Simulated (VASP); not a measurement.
Computed with PBE GGA with spin-orbit coupling, VASP's PBE PAW potentials (set 64) (plane waves; VASP).

A VASP calculation is set up with these files.

### KPOINTS
```
Automatic mesh
0
Gamma
8 8 5
0 0 0
```

File POSCAR:
```
HfO2
1
    3.5334700000     0.0000000000     0.0000000000
    0.0000000000     3.5334700000     0.0000000000
    0.0000000000     0.0000000000     5.1361740000
Hf O
2 4
Direct
  0.5000000000   0.5000000000   0.5000000000
  0.0000000000   0.0000000000   0.0000000000
  0.0000000000   0.5000000000   0.6972100000
  0.0000000000   0.5000000000   0.1972100000
  0.5000000000   0.0000000000   0.8027900000
  0.5000000000   0.0000000000   0.3027900000
```

INCAR:
```
SYSTEM=HfO2
PREC=Accurate; ENCUT=400; LREAL=.FALSE.
LASPH=.TRUE.
EDIFF=1E-6; NELM=100; ALGO=Normal
LMAXMIX=6
ISMEAR=-1; SIGMA=0.01
GGA=PE; GGA_COMPAT=.FALSE.
MAGMOM=18*0.0; LSORBIT=.TRUE.; LNONCOLLINEAR=.TRUE.
ISIF=2
LWAVE=.FALSE.; LCHARG=.FALSE.; LORBIT=11
```

POTCAR, in this order: Hf_pv O (PBE.64 set). Program: vasp_ncl.

Output of the run:

**OSZICAR**
```
       N       E                     dE             d eps       ncg     rms          rms(c)
DAV:   1     0.254865325783E+03    0.25487E+03   -0.22059E+04  4776   0.139E+03
DAV:   2    -0.580323162480E+02   -0.31290E+03   -0.30576E+03  5936   0.387E+02
DAV:   3    -0.725940983160E+02   -0.14562E+02   -0.14525E+02  5360   0.814E+01
DAV:   4    -0.727747806823E+02   -0.18068E+00   -0.18044E+00  5684   0.985E+00
DAV:   5    -0.727777037364E+02   -0.29231E-02   -0.29210E-02  5464   0.111E+00    0.888E+01
DAV:   6    -0.620220319305E+02    0.10756E+02   -0.56997E+01  5096   0.456E+01    0.703E+01
DAV:   7    -0.619344380740E+02    0.87594E-01   -0.26625E+00  5616   0.114E+01    0.397E+01
DAV:   8    -0.619302752676E+02    0.41628E-02   -0.20062E-01  5232   0.365E+00    0.136E+01
DAV:   9    -0.619178659912E+02    0.12409E-01   -0.39090E-02  5568   0.130E+00    0.143E+00
DAV:  10    -0.619142551648E+02    0.36108E-02   -0.80924E-03  4904   0.684E-01    0.706E-01
DAV:  11    -0.619144035836E+02   -0.14842E-03   -0.11895E-03  5756   0.222E-01    0.748E-02
DAV:  12    -0.619144712811E+02   -0.67697E-04   -0.51215E-05  5288   0.508E-02    0.335E-02
DAV:  13    -0.619145063354E+02   -0.35054E-04   -0.38628E-05  5176   0.398E-02    0.914E-03
DAV:  14    -0.619145067377E+02   -0.40233E-06   -0.10551E-06  4304   0.593E-03
   1 F= -.61914507E+02 E0= -.61914507E+02  d E =-.175252E-15  mag=     0.0000    -0.0000     0.0000
```

File OUTCAR:
```
------------------------ aborting loop because EDIFF is reached ----------------------------------------
  FORCE on cell =-STRESS in cart. coord.  units (eV):
  Direction    XX          YY          ZZ          XY          YZ          ZX
  --------------------------------------------------------------------------------------
  Total        2.7452428      2.7452428      2.1762316      0.0000000      0.0000000      0.0000000
  in kB       68.5881045     68.5881045     54.3717297      0.0000000      0.0000000      0.0000000
  external PRESSURE =      63.8493129 kB  Pullay stress =       0.0000000 kB
  volume of cell :       64.13
      direct lattice vectors                 reciprocal lattice vectors
     3.533470000  0.000000000  0.000000000     0.283007921  0.000000000  0.000000000
     0.000000000  3.533470000  0.000000000     0.000000000  0.283007921  0.000000000
     0.000000000  0.000000000  5.136174000     0.000000000  0.000000000  0.194697454
 POSITION                                       TOTAL-FORCE (eV/Angst)
 -----------------------------------------------------------------------------------
      1.76673      1.76673      2.56809        -0.000000     -0.000000     -0.000000
      0.00000      0.00000      0.00000        -0.000000     -0.000000     -0.000000
      0.00000      1.76673      3.58099         0.000000      0.000000      0.197644
      0.00000      1.76673      1.01290        -0.000000     -0.000000      0.197644
      1.76673      0.00000      4.12327        -0.000000     -0.000000     -0.197644
      1.76673      0.00000      1.55518         0.000000     -0.000000     -0.197644
 -----------------------------------------------------------------------------------
    total drift:                                0.000000      0.000000     -0.000000
  FREE ENERGIE OF THE ION-ELECTRON SYSTEM (eV)
  ---------------------------------------------------
  free  energy   TOTEN  =       -61.9145067377 eV

  energy  without entropy=      -61.9145067377  energy(sigma->0) =      -61.91450674

 total charge

# of ion       s       p       d       tot
------------------------------------------
    1        0.322   6.682   1.524   8.528
    2        0.322   6.682   1.524   8.528
    3        1.590   3.587   0.000   5.178
    4        1.590   3.587   0.000   5.178
    5        1.590   3.587   0.000   5.178
    6        1.590   3.587   0.000   5.178
--------------------------------------------------
tot          7.005  27.713   3.048  37.766

 magnetization (x)

# of ion       s       p       d       tot
------------------------------------------
    1        0.000   0.000   0.000   0.000
    2        0.000   0.000   0.000   0.000
    3        0.000   0.000   0.000   0.000
    4        0.000   0.000   0.000   0.000
    5        0.000   0.000   0.000   0.000
    6        0.000   0.000   0.000   0.000
--------------------------------------------------
tot          0.000   0.000   0.000   0.000

 magnetization (y)

# of ion       s       p       d       tot
------------------------------------------
    1        0.000  -0.000   0.000  -0.000
    2        0.000   0.000   0.000   0.000
    3       -0.000   0.000   0.000  -0.000
    4        0.000  -0.000   0.000  -0.000
    5       -0.000   0.000   0.000   0.000
    6        0.000  -0.000   0.000  -0.000
--------------------------------------------------
tot         -0.000  -0.000   0.000  -0.000

 magnetization (z)

# of ion       s       p       d       tot
------------------------------------------
    1        0.000   0.000   0.000   0.000
    2        0.000   0.000   0.000   0.000
    3       -0.000  -0.000   0.000  -0.000
    4        0.000   0.000   0.000   0.000
    5        0.000   0.000   0.000   0.000
    6        0.000   0.000   0.000   0.000
--------------------------------------------------
tot          0.000   0.000   0.000   0.000

 Ion:    1  E_soc:     -1.2395729

 Ion:    2  E_soc:     -1.2395729

 Ion:    3  E_soc:     -0.0005103

 Ion:    4  E_soc:     -0.0005103

 Ion:    5  E_soc:     -0.0005103

 Ion:    6  E_soc:     -0.0005103
```
(Selected blocks of OUTCAR.)

At this cut-off the stress carries a Pulay error, which pulls relaxed volumes low.

The structure is tetragonal HfO2 (P4_2/nmc) from a computed database's entry, with the cell scaled; it is under compression here, as the positive pressure shows. How it stands against other phases isn't given here. The cell was not relaxed at this level. The run is one of a series of settings (GGA_COMPAT = .FALSE., LNONCOLLINEAR = .TRUE., LSORBIT = .TRUE., MAGMOM = 0.0 0.0 0.0 0.0 0.0 0.0 0.0 0.0 0.0 0.0 0.0 0.0 0.0 0.0 0.0 0.0 0.0 0.0, program vasp_ncl against the base run), some of them coarse on purpose.
